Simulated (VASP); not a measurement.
# TmIn3 (Pm-3m) in VASP: single point with LDA+U

Aim: the single point of TmIn3 with LDA+U.

Everything below comes from runs of VASP 6.6.1. Logs are shortened: lines on timing, memory, paths and dates and some standing lists are left out, and cuts for length are marked.

### Step 1. The cell of the first run

It takes space group Pm-3m (No. 221, cubic). The conventional cell has a = 4.549 Å, b = 4.549 Å, c = 4.549 Å, α = 90.00°, β = 90.00°, γ = 90.00°. Within 4.2 Å of Tm (site symmetry m-3m) lie 12 In at 3.22 Å. In (site symmetry 4/mmm) has 4 Tm at 3.22 Å and 8 In at 3.22 Å within 4.2 Å.

### Step 2. Single point, LDA+U, collinear spin, ferromagnetic start

INCAR

```
  ALGO = Normal
  EDIFF = 1E-6
  ENCUT = 600
  GGA = CA
  GGA_COMPAT = F
  ISIF = 2
  ISMEAR = 0
  ISPIN = 2
  LASPH = T
  LCHARG = F
  LDAU = T
  LDAUJ = 0 0
  LDAUL = 3 -1
  LDAUPRINT = 1
  LDAUTYPE = 2
  LDAUU = 7 0
  LMAXMIX = 6
  LORBIT = 11
  LREAL = F
  LWAVE = F
  MAGMOM = 1.14 0 0 0
  NBANDS = 43
  NELM = 200
  PREC = Accurate
  SIGMA = 0.05
```

KPOINTS

```
k-points
0
Gamma
  8 8 8
```

POSCAR

```
TmIn3
1.0
    4.5490019145      0.0000000000      0.0000000000
    0.0000000000      4.5490019145      0.0000000000
    0.0000000000      0.0000000000      4.5490019145
Tm In
1 3
Direct
    0.0000000000      0.0000000000      0.0000000000
    0.0000000000      0.5000000000      0.5000000000
    0.5000000000      0.5000000000      0.0000000000
    0.5000000000      0.0000000000      0.5000000000
```

Potentials or basis: VASP PAW PBE potentials, release 64 (Tm, In_d).

The run is started by

```bash
> cat potpaw_PBE.64/Tm/POTCAR potpaw_PBE.64/In_d/POTCAR > POTCAR
> mpirun -np 1 vasp_std > vasp.out
```

OUTCAR:

```text
EDIFF = 1E-6
   ENCUT = 600
   GGA = CA
   ISIF = 2
   ISMEAR = 0
   ISPIN = 2
   LASPH = T
   LORBIT = 11
   LREAL = F
   NELM = 200
   PREC = Accurate

 ion  position               nearest neighbor table
   1  0.000  0.000  0.000-   2 3.22   3 3.22   4 3.22   2 3.22   4 3.22   2 3.22   3 3.22   2 3.22
                             3 3.22   4 3.22   4 3.22   3 3.22
   2  0.000  0.500  0.500-   1 3.22   3 3.22   4 3.22   1 3.22   3 3.22   1 3.22   4 3.22   1 3.22
                             3 3.22   4 3.22   3 3.22   4 3.22
   3  0.500  0.500  0.000-   1 3.22   2 3.22   4 3.22   2 3.22   4 3.22   1 3.22   4 3.22   4 3.22
                             1 3.22   2 3.22   2 3.22   1 3.22
   4  0.500  0.000  0.500-   1 3.22   2 3.22   3 3.22   1 3.22   3 3.22   2 3.22   3 3.22   3 3.22
                             1 3.22   2 3.22   1 3.22   2 3.22

  LATTYP: Found a simple cubic cell.
 ALAT       =     4.5490019145

  Lattice vectors:

 A1 = (   4.5490019145,   0.0000000000,   0.0000000000)
 A2 = (   0.0000000000,   4.5490019145,   0.0000000000)
 A3 = (   0.0000000000,   0.0000000000,   4.5490019145)

Analysis of symmetry for initial positions (statically):
=====================================================================
 Subroutine PRICEL returns:
 Original cell was already a primitive cell.

 Routine SETGRP: Setting up the symmetry group for a
 simple cubic supercell.

 Subroutine GETGRP returns: Found 48 space group operations
 (whereof 48 operations were pure point group operations)
 out of a pool of 48 trial point group operations.

The static configuration has the point symmetry O_h .

Analysis of symmetry for dynamics (positions and initial velocities):
=====================================================================
 Subroutine PRICEL returns:
 Original cell was already a primitive cell.

 Routine SETGRP: Setting up the symmetry group for a
 simple cubic supercell.

 Subroutine GETGRP returns: Found 48 space group operations
 (whereof 48 operations were pure point group operations)
 out of a pool of 48 trial point group operations.

The dynamic configuration has the point symmetry O_h .

Analysis of structural, dynamic, and magnetic symmetry:
=====================================================================
 Subroutine PRICEL returns:
 Original cell was already a primitive cell.

 Routine SETGRP: Setting up the symmetry group for a
 simple cubic supercell.

 Subroutine GETGRP returns: Found 48 space group operations
 (whereof 48 operations were pure point group operations)
 out of a pool of 48 trial point group operations.

The overall configuration has the point symmetry O_h .

 Subroutine INISYM returns: Found 48 space group operations
 (whereof 48 operations are pure point group operations),
 and found     1 'primitive' translations

[... 131 lines left out ...]
   LEPSILON=     F    determine dielectric tensor
   LRPA    =     F    only Hartree local field effects (RPA)
 spin polarized calculation
 Gauss-broadening in eV      SIGMA  =   0.05
  energy-cutoff  :      600.00
  volume of cell :       94.13
 maximum number of plane-waves:      3178
   NGX = 19   NGY = 19   NGZ = 19

 number of electron      62.0000020 magnetization       0.0699229

atom =   1  type =  1  l = 3

 onsite density matrix

spin component  1

  0.9795  0.0000  0.0036 -0.0000 -0.0000  0.0000 -0.0000
  0.0000  0.0012  0.0000  0.0000  0.0000 -0.0000 -0.0000
  0.0036  0.0000  0.9777 -0.0000  0.0000  0.0000  0.0000
 -0.0000  0.0000 -0.0000  0.9823  0.0000  0.0000  0.0000
 -0.0000  0.0000  0.0000  0.0000  0.9777 -0.0000 -0.0036
  0.0000 -0.0000  0.0000  0.0000 -0.0000  0.9749 -0.0000
 -0.0000 -0.0000  0.0000  0.0000 -0.0036 -0.0000  0.9795

spin component  2

  0.9853  0.0000  0.0024 -0.0000 -0.0000 -0.0000 -0.0000
  0.0000  0.9917 -0.0000 -0.0000 -0.0000  0.0000 -0.0000
  0.0024 -0.0000  0.9841  0.0000 -0.0000  0.0000  0.0000
 -0.0000 -0.0000  0.0000  0.9872  0.0000  0.0000  0.0000
 -0.0000 -0.0000 -0.0000  0.0000  0.9841 -0.0000 -0.0024
 -0.0000  0.0000  0.0000  0.0000 -0.0000  0.9823  0.0000
 -0.0000 -0.0000  0.0000  0.0000 -0.0024  0.0000  0.9853

 occupancies and eigenvectors

  o =  0.0012  v =  0.0000  1.0000  0.0000  0.0000  0.0000  0.0000  0.0000  0.0000  0.0000  0.0000  0.0000  0.0000  0.0000  0.0000      0.0000  0.0000  0.0000  0.0000  0.0000  0.0000  0.0000  0.0000  0.0000  0.0000  0.0000  0.0000  0.0000  0.0000
  o =  0.9749  v =  0.0000 -0.0000  0.0000  0.0000  0.7906  0.0001  0.6124  0.0000  0.0000  0.0000  0.0000  0.0000  0.0000  0.0000      0.0000  0.0000  0.0000  0.0000  0.0000  0.0000  0.0000  0.0000  0.0000  0.0000  0.0000  0.0000  0.0000  0.0000
  o =  0.9749  v = -0.6124  0.0000  0.7906 -0.0000 -0.0000  0.0000 -0.0000  0.0000  0.0000  0.0000  0.0000  0.0000  0.0000  0.0000      0.0000  0.0000  0.0000  0.0000  0.0000  0.0000  0.0000  0.0000  0.0000  0.0000  0.0000  0.0000  0.0000  0.0000
  o =  0.9749  v =  0.0000 -0.0000 -0.0000  0.0000 -0.0001  1.0000 -0.0001  0.0000  0.0000  0.0000  0.0000  0.0000  0.0000  0.0000      0.0000  0.0000  0.0000  0.0000  0.0000  0.0000  0.0000  0.0000  0.0000  0.0000  0.0000  0.0000  0.0000  0.0000
  o =  0.9823  v =  0.0000 -0.0000  0.0000  1.0000 -0.0021 -0.0000  0.0027  0.0000  0.0000  0.0000  0.0000  0.0000  0.0000  0.0000      0.0000  0.0000  0.0000  0.0000  0.0000  0.0000  0.0000  0.0000  0.0000  0.0000  0.0000  0.0000  0.0000  0.0000
  o =  0.9823  v =  0.0000  0.0000 -0.0000 -0.0035 -0.6124  0.0000  0.7906  0.0000  0.0000  0.0000  0.0000  0.0000  0.0000  0.0000      0.0000  0.0000  0.0000  0.0000  0.0000  0.0000  0.0000  0.0000  0.0000  0.0000  0.0000  0.0000  0.0000  0.0000
  o =  0.9823  v = -0.7906 -0.0000 -0.6124  0.0000  0.0000 -0.0000  0.0000  0.0000  0.0000  0.0000  0.0000  0.0000  0.0000  0.0000      0.0000  0.0000  0.0000  0.0000  0.0000  0.0000  0.0000  0.0000  0.0000  0.0000  0.0000  0.0000  0.0000  0.0000
  o =  0.9823  v =  0.0000  0.0000  0.0000  0.0000  0.0000  0.0000  0.0000  0.0000  0.0000 -0.0000  0.0000 -0.7906  0.0015 -0.6124      0.0000  0.0000  0.0000  0.0000  0.0000  0.0000  0.0000  0.0000  0.0000  0.0000  0.0000  0.0000  0.0000  0.0000
  o =  0.9823  v =  0.0000  0.0000  0.0000  0.0000  0.0000  0.0000  0.0000 -0.6124  0.0000  0.7906 -0.0000 -0.0000 -0.0000 -0.0000      0.0000  0.0000  0.0000  0.0000  0.0000  0.0000  0.0000  0.0000  0.0000  0.0000  0.0000  0.0000  0.0000  0.0000
  o =  0.9823  v =  0.0000  0.0000  0.0000  0.0000  0.0000  0.0000  0.0000  0.0000  0.0000  0.0000  0.0000  0.0012  1.0000  0.0009      0.0000  0.0000  0.0000  0.0000  0.0000  0.0000  0.0000  0.0000  0.0000  0.0000  0.0000  0.0000  0.0000  0.0000
  o =  0.9872  v =  0.0000  0.0000  0.0000  0.0000  0.0000  0.0000  0.0000  0.0000  0.0000 -0.0000 -1.0000  0.0009  0.0000 -0.0012      0.0000  0.0000  0.0000  0.0000  0.0000  0.0000  0.0000  0.0000  0.0000  0.0000  0.0000  0.0000  0.0000  0.0000
  o =  0.9872  v =  0.0000  0.0000  0.0000  0.0000  0.0000  0.0000  0.0000 -0.7906 -0.0000 -0.6124  0.0000  0.0000  0.0000  0.0000      0.0000  0.0000  0.0000  0.0000  0.0000  0.0000  0.0000  0.0000  0.0000  0.0000  0.0000  0.0000  0.0000  0.0000
  o =  0.9872  v =  0.0000  0.0000  0.0000  0.0000  0.0000  0.0000  0.0000  0.0000 -0.0000  0.0000 -0.0015 -0.6124  0.0000  0.7906      0.0000  0.0000  0.0000  0.0000  0.0000  0.0000  0.0000  0.0000  0.0000  0.0000  0.0000  0.0000  0.0000  0.0000
  o =  0.9917  v =  0.0000  0.0000  0.0000  0.0000  0.0000  0.0000  0.0000  0.0000 -1.0000  0.0000 -0.0000 -0.0000  0.0000 -0.0000      0.0000  0.0000  0.0000  0.0000  0.0000  0.0000  0.0000  0.0000  0.0000  0.0000  0.0000  0.0000  0.0000  0.0000

 number of electron      62.0000036 magnetization      -1.0240601

 Free energy of the ion-electron system (eV)
  ---------------------------------------------------
  ext. energy  EPLUGINS =         0.00000000
  ---------------------------------------------------
  free energy    TOTEN  =       -14.88335608 eV

  energy without entropy =      -14.88096905  energy(sigma->0) =      -14.88216256

 E-fermi :   6.8829     XC(G=0): -11.2379

 val. band max:        6.8766696133   @ k =   0.5000   0.3750   0.0000
 cond. band min:       6.8849999457   @ k =   0.3750   0.3750   0.1250
 fundamental gap:      0.0083303325
 Fermi energy:         6.8828752653

 spin component 1

 k-point     1 :       0.0000    0.0000    0.0000
  band No.  band energies     occupation
      1     -41.1012      1.00000
      2     -14.9688      1.00000
      3     -14.9688      1.00000
      4     -14.9688      1.00000
      5      -7.8298      1.00000
      6      -7.8298      1.00000
[... 2201 lines left out ...]
     42      15.7453      0.00000
     43      15.7753      0.00000

 [... further k-points ...]
[... 5 lines left out ...]
  --------------------------------------------------------------------------------------
  -------------------------------------------------------------------------------------
  Total       -0.0275350     -0.0275350     -0.0275350      0.0000000      0.0000000     -0.0000000
  in kB       -0.4686485     -0.4686485     -0.4686485      0.0000000      0.0000000     -0.0000000
  external PRESSURE =      -0.4686485 kB  Pullay stress =       0.0000000 kB

 VOLUME and BASIS-vectors are now :
 -----------------------------------------------------------------------------
  energy-cutoff  :      600.00
  volume of cell :       94.13
      direct lattice vectors                 reciprocal lattice vectors
     4.549001914  0.000000000  0.000000000     0.219828441  0.000000000  0.000000000
     0.000000000  4.549001914  0.000000000     0.000000000  0.219828441  0.000000000
     0.000000000  0.000000000  4.549001914     0.000000000  0.000000000  0.219828441

 POSITION                                       TOTAL-FORCE (eV/Angst)
 -----------------------------------------------------------------------------------
      0.00000      0.00000      0.00000         0.000000      0.000000      0.000000
      0.00000      2.27450      2.27450         0.000000      0.000000      0.000000
      2.27450      2.27450      0.00000         0.000000      0.000000      0.000000
      2.27450      0.00000      2.27450         0.000000      0.000000      0.000000
 -----------------------------------------------------------------------------------
    total drift:                                0.000000      0.000000      0.000000

  FREE ENERGIE OF THE ION-ELECTRON SYSTEM (eV)
  ---------------------------------------------------
  free  energy   TOTEN  =       -14.8833560759 eV

  energy  without entropy=      -14.8809690475  energy(sigma->0) =      -14.88216256

 total charge

# of ion       s       p       d       f       tot
--------------------------------------------------
    1        2.104   5.969   0.403  12.763  21.238
    2        0.943   0.679   9.851   0.000  11.473
    3        0.943   0.679   9.851   0.000  11.473
    4        0.943   0.679   9.851   0.000  11.473
--------------------------------------------------
tot          4.933   8.006  29.957  12.763  55.658

 magnetization (x)

# of ion       s       p       d       f       tot
--------------------------------------------------
    1       -0.001   0.012  -0.006  -1.028  -1.023
    2        0.001   0.001   0.000   0.000   0.003
    3        0.001   0.001   0.000   0.000   0.003
    4        0.001   0.001   0.000   0.000   0.003
--------------------------------------------------
tot          0.002   0.016  -0.006  -1.028  -1.015
```

Wall time 30 min (1 thread of Intel Xeon 8259CL, shared host); peak memory 0.4 GiB.

Results:

```yaml
Free_energy: -14.8834 eV
Pressure: 0.0 GPa
Net_moment: -1.02 μB per cell
Site_moments: Tm -1.02; In +0.00 μB
Valence_electrons_inside_the_program's_atomic_spheres: Tm 21.24; In 11.47
```

Levels at points of the mesh, in eV from the Fermi level:
Spin up:
| k point | band 26 | band 27 | band 28 | band 29 | band 30 | band 31 | band 32 | band 33 | band 34 | band 35 |
| --- | --- | --- | --- | --- | --- | --- | --- | --- | --- | --- |
| (0.00, 0.00, 0.00) | -1.38 | -1.38 | -1.38 | -0.84 | -0.84 | -0.84 | 2.94 | 3.73 | 3.73 | 3.73 |
| (0.50, 0.00, 0.00) | -1.10 | -1.10 | -1.04 | -1.04 | -0.71 | -0.32 | 1.87 | 1.87 | 2.32 | 2.80 |
| (0.50, 0.50, 0.00) | -1.31 | -1.12 | -1.12 | -1.08 | 0.35 | 0.35 | 1.57 | 2.04 | 3.16 | 3.16 |
| (0.50, 0.50, 0.50) | -2.15 | -1.33 | -1.33 | -1.33 | -1.08 | -1.08 | -1.08 | 2.04 | 5.09 | 5.09 |
Spin down:
```tsv
k point	band 29	band 30	band 31	band 32	band 33	band 34
(0.00, 0.00, 0.00)	-1.98	-1.22	-1.22	-1.22	2.91	3.63
(0.50, 0.00, 0.00)	-1.06	-1.06	-0.97	-0.33	1.83	1.83
(0.50, 0.50, 0.00)	-1.80	-1.77	0.31	0.31	1.57	2.09
(0.50, 0.50, 0.50)	-1.94	-1.94	-1.74	-1.74	-1.74	1.98
```

Eigenvalues of the final occupation matrices:
| site | spin | trace | eigenvalues |
| --- | --- | --- | --- |
| site 1 f | 1 | 5.87 | 0.00 0.97 0.97 0.97 0.98 0.98 0.98 |
| site 1 f | 2 | 6.90 | 0.98 0.98 0.98 0.99 0.99 0.99 0.99 |

Caveat: the magnetic or orbital state may not be the lowest; the PAW data sets were made with another functional, which shifts forces and pressure a little; spin-orbit coupling is left out, which moves the levels of the heavy elements. The state reached can hang on the start; a lower one may exist.
